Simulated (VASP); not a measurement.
SiGe in a hypothetical ordered wurtzite cell (space group P6_3mc; bulk SiGe is normally a disordered alloy on the diamond lattice): the formation energy from VASP (plane waves, PAW) at several levels of theory. The references are the elements' solids at the same level; no temperature or zero-point terms are added.

| level | formation energy (eV/atom) |
|---|---|
| PBEsol | 0.029 |
| r2SCAN | 0.031 |

The cell of the PBEsol run:

```yaml
crystal:
  lattice:
    - [3.90031, 0.00000, 0.00000]
    - [-1.95015, 3.37776, 0.00000]
    - [0.00000, 0.00000, 6.43186]
  atoms:
    - { symbol: Si, position: [0.66667, 0.33333, 0.87460] }
    - { symbol: Si, position: [0.33333, 0.66667, 0.37460] }
    - { symbol: Ge, position: [0.66667, 0.33333, 0.50040] }
    - { symbol: Ge, position: [0.33333, 0.66667, 0.00040] }
```

Only levels that ran to the end are used. Left out are those held back, those with too coarse a band path, GW runs whose mesh misses a band edge, hybrids' fits of cells that aren't cubic and levels without matching references; a question may draw on a part of the rest.
